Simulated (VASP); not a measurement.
Computed with PBE GGA, VASP's PBE PAW potentials (set 64) (plane waves; VASP).

VASP input:

**INCAR**
```
SYSTEM = NbC
PREC = Accurate; ENCUT = 520; LREAL = .FALSE.
LASPH = .TRUE.
EDIFF = 1E-7; NELM = 100; ALGO = Normal
LMAXMIX = 4
ISMEAR = 1; SIGMA = 0.1
GGA = PE
ISIF = 2
LWAVE = .FALSE.; LCHARG = .FALSE.
```

**KPOINTS**
```
Automatic mesh
0
Gamma
14 14 14
0 0 0
```

POSCAR:
```
NbC
1
    0.0000000000     2.2852640316     2.2852640316
    2.2852640316     0.0000000000     2.2852640316
    2.2852640316     2.2852640316     0.0000000000
Nb C
1 1
Direct
  0.0000000000   0.0000000000   0.0000000000
  0.5000000000   0.5000000000   0.5000000000
```

POTCAR, in this order: Nb_sv C (PBE.64 set). Program: vasp_std.

Output of the run:

OSZICAR:
```
       N       E                     dE             d eps       ncg     rms          rms(c)
DAV:   1     0.147163105749E+03    0.14716E+03   -0.92050E+03  2504   0.141E+03
DAV:   2    -0.146534385450E+02   -0.16182E+03   -0.15485E+03  2864   0.487E+02
DAV:   3    -0.237318845720E+02   -0.90784E+01   -0.86280E+01  3648   0.930E+01
DAV:   4    -0.242696305147E+02   -0.53775E+00   -0.53214E+00  3740   0.230E+01
DAV:   5    -0.242965421350E+02   -0.26912E-01   -0.26053E-01  3876   0.403E+00    0.123E+01
DAV:   6    -0.206814978255E+02    0.36150E+01   -0.20808E+01  3864   0.384E+01    0.396E+00
DAV:   7    -0.204869900083E+02    0.19451E+00   -0.10298E+00  3644   0.103E+01    0.212E+00
DAV:   8    -0.204806618666E+02    0.63281E-02   -0.14185E-01  3488   0.416E+00    0.668E-01
DAV:   9    -0.204776518750E+02    0.30100E-02   -0.22341E-02  3432   0.135E+00    0.312E-01
DAV:  10    -0.204780147788E+02   -0.36290E-03   -0.15541E-03  3928   0.460E-01    0.102E-01
DAV:  11    -0.204779378226E+02    0.76956E-04   -0.48621E-04  3228   0.160E-01    0.246E-02
DAV:  12    -0.204779386003E+02   -0.77767E-06   -0.36832E-05  3792   0.960E-02    0.926E-03
DAV:  13    -0.204779382194E+02    0.38088E-06   -0.13175E-06  4128   0.123E-02    0.539E-03
DAV:  14    -0.204779383725E+02   -0.15302E-06   -0.56020E-07  3220   0.135E-02    0.526E-03
DAV:  15    -0.204779383227E+02    0.49788E-07   -0.46291E-08  1852   0.289E-03
   1 F= -.20477938E+02 E0= -.20477699E+02  d E =-.718257E-03
```

**OUTCAR**
```
------------------------ aborting loop because EDIFF is reached ----------------------------------------
  FORCE on cell =-STRESS in cart. coord.  units (eV):
  Direction    XX          YY          ZZ          XY          YZ          ZX
  --------------------------------------------------------------------------------------
  Total       -2.3015611     -2.3015611     -2.3015611      0.0000000      0.0000000      0.0000000
  in kB     -154.4877093   -154.4877093   -154.4877093      0.0000000      0.0000000      0.0000000
  external PRESSURE =    -154.4877093 kB  Pullay stress =       0.0000000 kB
  volume of cell :       23.87
      direct lattice vectors                 reciprocal lattice vectors
     0.000000000  2.285264032  2.285264032    -0.218793099  0.218793099  0.218793099
     2.285264032  0.000000000  2.285264032     0.218793099 -0.218793099  0.218793099
     2.285264032  2.285264032  0.000000000     0.218793099  0.218793099 -0.218793099
  FREE ENERGIE OF THE ION-ELECTRON SYSTEM (eV)
  ---------------------------------------------------
  free  energy   TOTEN  =       -20.4779383227 eV

  energy  without entropy=      -20.4772200653  energy(sigma->0) =      -20.47769890
```
(Selected blocks of OUTCAR.)

**OUTCAR**
```
 val. band max:       11.5923380029   @ k =   0.1429   0.0714   0.0000

 cond. band min:      11.7028710591   @ k =  -0.3571   0.3571   0.0000


 Fermi energy:        11.6932863751

 k-point     1 :       0.0000    0.0000    0.0000
  band No.  band energies     occupation
      1     -44.2561      2.00000
      2     -20.0062      2.00000
      3     -20.0062      2.00000
      4     -20.0062      2.00000
      5      -1.4765      2.00000
      6      10.4207      2.00000
      7      10.4207      2.00000
      8      10.4207      2.00000
      9      11.4394      2.00194
     10      11.4394      2.00194
     11      11.4394      2.00194
     12      11.9159     -0.00720

 k-point     2 :       0.0714    0.0000    0.0000
  band No.  band energies     occupation
      1     -44.2522      2.00000
      2     -20.0405      2.00000
      3     -20.0095      2.00000
      4     -20.0095      2.00000
      5      -1.3594      2.00000
      6       9.8744      2.00000
      7      10.1729      2.00000
      8      10.1729      2.00000
      9      10.8552      2.00000
     10      10.8552      2.00000
     11      11.7317      0.40041
     12      12.9818     -0.00000

 k-point     3 :       0.1429    0.0000    0.0000
  band No.  band energies     occupation
      1     -44.2414      2.00000
      2     -20.1355      2.00000
      3     -20.0189      2.00000
      4     -20.0189      2.00000
      5      -1.0212      2.00000
      6       8.8628      2.00000
      7       9.2758      2.00000
      8       9.2758      2.00000
      9      11.0458      2.00000
     10      11.0458      2.00000
     11      12.1090     -0.00000
     12      14.3712      0.00000

 k-point     4 :       0.2143    0.0000    0.0000
  band No.  band energies     occupation
      1     -44.2258      2.00000
      2     -20.2702      2.00000
      3     -20.0323      2.00000
      4     -20.0323      2.00000
      5      -0.4971      2.00000
      6       7.7454      2.00000
...
```

The compound is NbC in the rock salt structure. This cell is one point of a volume scan, at 1.06 of the reference volume. The electron count is odd and the run is not spin-polarised, which forces a metal.
